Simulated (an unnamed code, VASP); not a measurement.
# Cross-check of Ga19Sb19H30 (GaSb wire along [111], 38 atoms a period, H-terminated) between VASP and the unnamed code, part 2 of 2

One calculation is typed for both programs; each brings its own data sets. How far apart do they land? Of the first pair: The structure shown is the start of the unnamed-code relaxation below; VASP solves that cell, so the two are compared at the walk's first step.

VASP 6.6.1 and the unnamed code.

So far: Set-up; the unnamed code: relaxation, PBE.

## 3. VASP: single point, PBE, start cell, pair 1

Level of this step: PBE; plane waves and PAW (Ga_d, Sb, H) (VASP).

The same cell, functional, mesh and smearing now go to VASP, with its own data sets.

Lines of VASP's logs that name or quote its potential files are left out.

INCAR

```
SYSTEM = Ga19Sb19H30
PREC = Accurate
ENCUT = 400
EDIFF = 1E-06
NELM = 120
ISMEAR = -1
SIGMA = 0.05
LREAL = Auto
ALGO = Normal
GGA = PE
NBANDS = 233
LORBIT = 11
LWAVE = .FALSE.
LCHARG = .FALSE.
ISIF = 2
LASPH = .TRUE.
GGA_COMPAT = .FALSE.
EFERMI = MIDGAP
```

POSCAR

```
Ga19Sb19H30
1.0
   18.4400000000      0.0000000000      0.0000000000
    0.0000000000     20.0800000000      0.0000000000
    0.0000000000      0.0000000000     10.7560360000
Ga Sb H
19 19 30
Direct
    0.3809345445      0.4328919821      0.0000000000
    0.5000000000      0.2435078685      0.0000000000
    0.6190654555      0.4328919821      0.0000000000
    0.2618691432      0.3697639442      0.3333333023
    0.3809345445      0.5591480578      0.3333333023
    0.5000000000      0.3697639442      0.3333333023
    0.5000000000      0.7485321713      0.3333333023
    0.6190654555      0.5591480578      0.3333333023
    0.7381308568      0.3697639442      0.3333333023
    0.2618691432      0.4960200199      0.6666666047
    0.3809345445      0.3066359064      0.6666666047
    0.3809345445      0.6854041335      0.6666666047
    0.5000000000      0.4960200199      0.6666666047
    0.6190654555      0.6854041335      0.6666666047
    0.6190654555      0.3066359064      0.6666666047
    0.7381308568      0.4960200199      0.6666666047
    0.2618691432      0.6222760956      0.0000000000
    0.5000000000      0.6222760956      0.0000000000
    0.7381308568      0.6222760956      0.0000000000
    0.2618691432      0.6222760956      0.2500000000
    0.3809345445      0.4328919821      0.2500000000
    0.5000000000      0.2435078685      0.2500000000
    0.5000000000      0.6222760956      0.2500000000
    0.6190654555      0.4328919821      0.2500000000
    0.7381308568      0.6222760956      0.2500000000
    0.2618691432      0.3697639442      0.5833333023
    0.3809345445      0.5591480578      0.5833333023
    0.5000000000      0.3697639442      0.5833333023
    0.5000000000      0.7485321713      0.5833333023
    0.6190654555      0.5591480578      0.5833333023
    0.7381308568      0.3697639442      0.5833333023
    0.2618691432      0.4960200199      0.9166666047
    0.3809345445      0.3066359064      0.9166666047
    0.3809345445      0.6854041335      0.9166666047
    0.5000000000      0.4960200199      0.9166666047
    0.6190654555      0.6854041335      0.9166666047
    0.6190654555      0.3066359064      0.9166666047
    0.7381308568      0.4960200199      0.9166666047
    0.1919090022      0.4068565239      0.2843686094
    0.2618691432      0.2955787849      0.2843686094
    0.4300398590      0.7856247510      0.2843686094
    0.5699601410      0.7856247510      0.2843686094
    0.7381308568      0.2955787849      0.2843686094
    0.8080909978      0.4068565239      0.2843686094
    0.1843816703      0.5811925299      0.3042330836
    0.2618691432      0.7044432271      0.3042330836
    0.4225125271      0.2024243028      0.3042330836
    0.5774874729      0.2024243028      0.3042330836
    0.7381308568      0.7044432271      0.3042330836
    0.8156183297      0.5811925299      0.3042330836
    0.1919090022      0.5331125996      0.6177019117
    0.3109744577      0.7224967131      0.6177019117
    0.3809345445      0.2324507470      0.6177019117
    0.6190654555      0.2324507470      0.6177019117
    0.6890255423      0.7224967131      0.6177019117
    0.8080909978      0.5331125996      0.6177019117
    0.1843816703      0.3286803785      0.6375663860
    0.5000000000      0.8306993028      0.6375663860
    0.8156183297      0.3286803785      0.6375663860
    0.1919090022      0.6593686753      0.9510352141
    0.5000000000      0.1693227092      0.9510352141
    0.8080909978      0.6593686753      0.9510352141
    0.1843816703      0.4549364542      0.9708997813
    0.3034470716      0.2655523406      0.9708997813
    0.3809345445      0.7675712649      0.9708997813
    0.6190654555      0.7675712649      0.9708997813
    0.6965529284      0.2655523406      0.9708997813
    0.8156183297      0.4549364542      0.9708997813
```

KPOINTS

```
Automatic mesh
0
Gamma
1 1 8
0 0 0
```

PAW data sets: Ga_d, Sb and H (PBE family, release 64).

Launch:

```bash
export OMP_NUM_THREADS=3
mpirun -np 1 vasp_std
```

Numbers of over 12 decimals in the logs are rounded to 6 here.

The program printed:

```text
[banner, memory and clock lines left out]
running    1 mpi-ranks, on    1 nodes
[...]
Offloading initialized ...    1 GPUs detected
[...]
LDA part: xc-table for (Slater+PW92), standard interpolation
 POSCAR, INCAR and KPOINTS ok, starting setup
[...]
entering main loop
       N       E                     dE             d eps       ncg     rms          rms(c)
DAV:   1     0.236193709280E+04    0.23619E+04   -0.12844E+05  2834   0.111E+03
DAV:   2     0.393504735252E+02   -0.23226E+04   -0.22467E+04  3227   0.281E+02
DAV:   3    -0.220763633458E+03   -0.26011E+03   -0.25789E+03  2924   0.105E+02
DAV:   4    -0.237251734657E+03   -0.16488E+02   -0.16438E+02  3140   0.277E+01
[...]
DAV:  25    -0.227622314541E+03   -0.12266E-04   -0.56804E-07  1780   0.148E-03    0.701E-04
DAV:  26    -0.227622317366E+03   -0.28253E-05   -0.18960E-07  1772   0.134E-03    0.202E-04
DAV:  27    -0.227622318139E+03   -0.77343E-06   -0.12583E-07  1652   0.938E-04
   1 F= -.22762232E+03 E0= -.22762232E+03  d E =-.537181E-07
```

OUTCAR, selected parts (step 3):

```text
 POSITION                                       TOTAL-FORCE (eV/Angst)
 -----------------------------------------------------------------------------------
      7.02443      8.69247      0.00000        -0.232894     -0.137228      0.284607
      9.22000      4.88964      0.00000         0.000000     -0.570594     -0.182894
     11.41557      8.69247      0.00000         0.232894     -0.137228      0.284607
      4.82887      7.42486      3.58534        -0.541823     -0.310865     -0.407394
      7.02443     11.22769      3.58534         0.346502     -0.201802      0.189839
      9.22000      7.42486      3.58534         0.000000      0.400351      0.188578
      9.22000     15.03053      3.58534         0.000000      0.619844     -0.405791
     11.41557     11.22769      3.58534        -0.346502     -0.201802      0.189839
     13.61113      7.42486      3.58534         0.541823     -0.310865     -0.407394
      4.82887      9.96008      7.17069        -0.437511     -0.018437     -0.251483
      7.02443      6.15725      7.17069        -0.236048     -0.366154     -0.253129
      7.02443     13.76292      7.17069        -0.203342      0.388124     -0.253302
      9.22000      9.96008      7.17069         0.000000     -0.000336     -0.324242
     11.41557     13.76292      7.17069         0.203342      0.388124     -0.253302
[...]
-----------------------------------------------------------------------------------
    total drift:                                0.000000     -0.003697      0.019636

  FREE ENERGIE OF THE ION-ELECTRON SYSTEM (eV)
  ---------------------------------------------------
  free  energy   TOTEN  =      -227.6223181395 eV

  energy  without entropy=     -227.6223180858  energy(sigma->0) =     -227.62231811

[... 2 further parts left out ...]
```

## 4. Comparison

Known differences besides the potentials themselves: the data sets hold 562 valence electrons in the unnamed code (on its PAW soft_1 files) and 372 in VASP; the cutoff is 420 eV in the unnamed code and 400 eV in VASP (PREC = Accurate, projectors in real space). Total energies have different zeros and are not compared.

Forces on 10 of the 68 atoms, those with the largest forces and the largest differences (eV/Å; atoms numbered as in POSCAR):

```csv
atom,"unnamed code x, y, z","VASP x, y, z"
Ga4,"-0.530, -0.305, -0.400","-0.542, -0.311, -0.407"
Ga7,"0.000, 0.605, -0.397","0.000, 0.620, -0.406"
Ga9,"0.530, -0.305, -0.400","0.542, -0.311, -0.407"
Sb20,"0.086, -0.049, -0.080","0.159, -0.087, -0.142"
Sb22,"0.000, 0.095, -0.079","0.000, 0.168, -0.139"
Sb25,"-0.086, -0.049, -0.080","-0.159, -0.087, -0.142"
H45,"0.394, 0.528, -0.023","0.326, 0.493, 0.006"
H47,"0.655, 0.078, -0.024","0.591, 0.037, 0.005"
H48,"-0.655, 0.078, -0.024","-0.591, 0.037, 0.005"
H50,"-0.394, 0.528, -0.023","-0.326, 0.493, 0.006"
```

The forces differ by 32 meV/Å r.m.s., which is 13.7 % of the r.m.s. force of 0.233 eV/Å (both taken over all components).

## 5. The unnamed code: relaxation, PBE

This run makes the geometry at which the two programs are then compared.

The structure compared here is the end of the unnamed-code relaxation.

This is the run of step 2 again, met here at its other cell.

## 6. VASP: single point, PBE, cell relaxed in part, pair 2

The same cell, functional, mesh and smearing now go to VASP, with its own data sets.

INCAR: that of step 3 with these lines changed.

```diff
@@ -2,3 +2,3 @@
 PREC = Accurate
-ENCUT = 400
+ENCUT = 500
 EDIFF = 1E-06
```

POSCAR

```
Ga19Sb19H30
1.0
   18.4400000000      0.0000000000      0.0000000000
    0.0000000000     20.0800000000      0.0000000000
    0.0000000000      0.0000000000     10.7627742465
Ga Sb H
19 19 30
Direct
    0.3830668741      0.4340212565      0.0105614590
    0.5000000000      0.2386740372      0.9932001680
    0.6169331259      0.4340212565      0.0105614590
    0.2543063882      0.3657634553      0.3266427035
    0.3873799239      0.5557297841      0.3433180969
    0.5000000000      0.3765737795      0.3433053662
    0.5000000000      0.7565391828      0.3266676763
    0.6126200761      0.5557297841      0.3433180969
    0.7456936118      0.3657634553      0.3266427035
    0.2586845912      0.4970156206      0.6624275960
    0.3802768967      0.3036038255      0.6624372878
    0.3784022810      0.6874464190      0.6624287581
    0.5000000000      0.4960166259      0.6693605438
    0.6215977190      0.6874464190      0.6624287581
    0.6197231033      0.3036038255      0.6624372878
    0.7413154088      0.4970156206      0.6624275960
    0.2573173613      0.6246932722      0.9931983652
    0.5000000000      0.6200227714      0.0105409091
    0.7426826387      0.6246932722      0.9931983652
    0.2707536477      0.6175650800      0.2422574870
    0.3775579423      0.4310938999      0.2583536347
    0.5000000000      0.2528983960      0.2422572034
    0.5000000000      0.6258622394      0.2583391031
    0.6224420577      0.4310938999      0.2583536347
    0.7292463523      0.6175650800      0.2422574870
    0.2685263873      0.3732932800      0.5762518436
    0.3804209463      0.5594234749      0.5912261482
    0.5000000000      0.3692107299      0.5912188024
    0.5000000000      0.7414833428      0.5762699687
    0.6195790537      0.5594234749      0.5912261482
    0.7314736127      0.3732932800      0.5762518436
    0.2692641987      0.4990791846      0.9124755727
    0.3875116302      0.3109826611      0.9124834497
    0.3817433903      0.6780078607      0.9124751663
    0.5000000000      0.4960209111      0.9203781297
    0.6182566097      0.6780078607      0.9124751663
    0.6124883698      0.3109826611      0.9124834497
    0.7307358013      0.4990791846      0.9124755727
    0.1896856893      0.4111433203      0.2853764810
    0.2647682463      0.2916778493      0.2853652741
    0.4249075978      0.7852762524      0.2853805374
    0.5750924022      0.7852762524      0.2853805374
    0.7352317537      0.2916778493      0.2853652741
    0.8103143107      0.4111433203      0.2853764810
    0.1923847451      0.5857124603      0.3029644988
    0.2616001517      0.6958139430      0.3029772060
    0.4307790101      0.2064979710      0.3029595171
    0.5692209899      0.2064979710      0.3029595171
    0.7383998483      0.6958139430      0.3029772060
    0.8076152549      0.5857124603      0.3029644988
    0.1885995408      0.5351483325      0.6205063513
    0.3073941729      0.7241087745      0.6204865554
    0.3811997941      0.2287949454      0.6205177490
    0.6188002059      0.2287949454      0.6205177490
    0.6926058271      0.7241087745      0.6204865554
    0.8114004592      0.5351483325      0.6205063513
    0.1943757926      0.3339831193      0.6390154891
    0.5000000000      0.8201108568      0.6390198903
    0.8056242074      0.3339831193      0.6390154891
    0.1867609565      0.6620884566      0.9528002056
    0.5000000000      0.1638707120      0.9527338150
    0.8132390435      0.6620884566      0.9528002056
    0.1940386016      0.4593089063      0.9698787695
    0.3123905636      0.2710477392      0.9698871879
    0.3816417017      0.7577178290      0.9698801888
    0.6183582983      0.7577178290      0.9698801888
    0.6876094364      0.2710477392      0.9698871879
    0.8059613984      0.4593089063      0.9698787695
```

KPOINTS is that of step 3.

The program printed:

```text
[... set-up lines as in an earlier step ...]
 entering main loop
       N       E                     dE             d eps       ncg     rms          rms(c)
DAV:   1     0.253650587612E+04    0.25365E+04   -0.14132E+05  2826   0.130E+03
DAV:   2     0.660034111206E+02   -0.24705E+04   -0.23861E+04  3202   0.299E+02
DAV:   3    -0.218929386122E+03   -0.28493E+03   -0.28243E+03  2884   0.112E+02
DAV:   4    -0.238345443664E+03   -0.19416E+02   -0.19364E+02  3148   0.301E+01
[...]
DAV:  25    -0.229234310869E+03   -0.11057E-04   -0.41168E-07  1708   0.169E-03    0.301E-04
DAV:  26    -0.229234314577E+03   -0.37086E-05   -0.22594E-07  1788   0.153E-03    0.257E-04
DAV:  27    -0.229234315405E+03   -0.82765E-06   -0.12626E-07  1620   0.100E-03
   1 F= -.22923432E+03 E0= -.22923432E+03  d E =-.112984E-07
```

OUTCAR, selected parts (step 6):

```text
 POSITION                                       TOTAL-FORCE (eV/Angst)
 -----------------------------------------------------------------------------------
      7.06375      8.71515      0.11367        -0.005136     -0.004381     -0.002065
      9.22000      4.79257     10.68959         0.000000     -0.027287     -0.004332
     11.37625      8.71515      0.11367         0.005136     -0.004381     -0.002065
      4.68941      7.34453      3.51558        -0.015203     -0.009157     -0.008025
      7.14329     11.15905      3.69506        -0.004364      0.003987      0.001339
      9.22000      7.56160      3.69492         0.000000     -0.006544      0.001158
      9.22000     15.19131      3.51585         0.000000      0.016966     -0.006872
     11.29671     11.15905      3.69506         0.004364      0.003987      0.001339
     13.75059      7.34453      3.51558         0.015203     -0.009157     -0.008025
      4.77014      9.98007      7.12956        -0.016714      0.008109     -0.001325
      7.01231      6.09636      7.12966         0.001236     -0.022740     -0.001321
      6.97774     13.80392      7.12957        -0.018309      0.012782     -0.001444
      9.22000      9.96001      7.20418         0.000000     -0.000287     -0.002062
     11.46226     13.80392      7.12957         0.018309      0.012782     -0.001444
[...]
-----------------------------------------------------------------------------------
    total drift:                                0.000000      0.027424      0.005346

  FREE ENERGIE OF THE ION-ELECTRON SYSTEM (eV)
  ---------------------------------------------------
  free  energy   TOTEN  =      -229.2343154051 eV

  energy  without entropy=     -229.2343153938  energy(sigma->0) =     -229.23431540

[... 1 part as in an earlier step ...]

[... 1 further part left out ...]
```

## 7. Differences

What differs besides the data sets and the points named for the pairs above, as far as they apply: the data sets hold 562 valence electrons in the unnamed code (on its PAW soft_1 files) and 372 in VASP; the cutoff is 420 eV in the unnamed code and 500 eV in VASP (PREC = Accurate, projectors in real space). Total energies have different zeros and are not compared.

The two programs side by side:

```csv
quantity,unnamed code,VASP,difference
pressure (GPa),0.00,0.02,-0.02
gap on the k mesh (eV),1.849,1.847,+0.002
```

Forces on 7 of the 68 atoms, those with the largest forces and the largest differences (eV/Å; atoms numbered as in POSCAR):

| atom | unnamed code x, y, z | VASP x, y, z |
| --- | --- | --- |
| Sb20 | 0.001, -0.001, 0.001 | 0.092, -0.055, -0.073 |
| Sb22 | 0.000, 0.002, 0.001 | 0.000, 0.110, -0.076 |
| Sb25 | -0.001, -0.001, 0.001 | -0.092, -0.055, -0.073 |
| H47 | -0.004, 0.000, 0.000 | -0.076, -0.055, 0.038 |
| H48 | 0.004, 0.000, 0.000 | 0.076, -0.055, 0.038 |
| H57 | -0.005, -0.003, -0.002 | -0.082, -0.048, 0.037 |
| H59 | 0.005, -0.003, -0.002 | 0.082, -0.048, 0.037 |

The forces differ by 37 meV/Å r.m.s., where the r.m.s. force is 0.003 eV/Å in the unnamed code and 0.038 eV/Å in VASP: the atoms lie near their places of rest in the unnamed code, so a percentage would say little (all taken over all components). A gap on the mesh is an upper bound, since the band edges may lie between its points.

## 8. Outcome

```
r.m.s. force difference (single point, PBE, start cell, pair 1)           : 14 % of the r.m.s. force
r.m.s. force difference (single point, PBE, cell relaxed in part, pair 2) : 37 meV/Å
```

**Reading.** The r.m.s. force difference is 14 % of the r.m.s. force (single point, PBE, start cell, pair 1), beyond the 3 % picked in this series as the mark of a large difference. The data sets hold unlike numbers of valence electrons (562 in the unnamed code and 372 in VASP), so part of the differences may come from the potentials. What causes the difference of the single point, PBE, start cell, pair 1 pair stays open here. What causes the difference of the single point, PBE, cell relaxed in part, pair 2 pair stays open here. How closely two codes agree says nothing of how well the functional describes the real material.

[Lines on the potential files, build, host, timing and source positions are cut from VASP's logs without a mark.]

[Logs are printed without paths, hosts, clocks, repeated set-up lines and the standing remarks that a program may print on its own settings, such as how far it seeks lower states.]

[Hosts, paths, dates, database ids (printed as entryN), source tags and the programs' standing remarks are cut or masked in the printed files.]

[VASP runs that did not converge can be left out without a line of their own.]
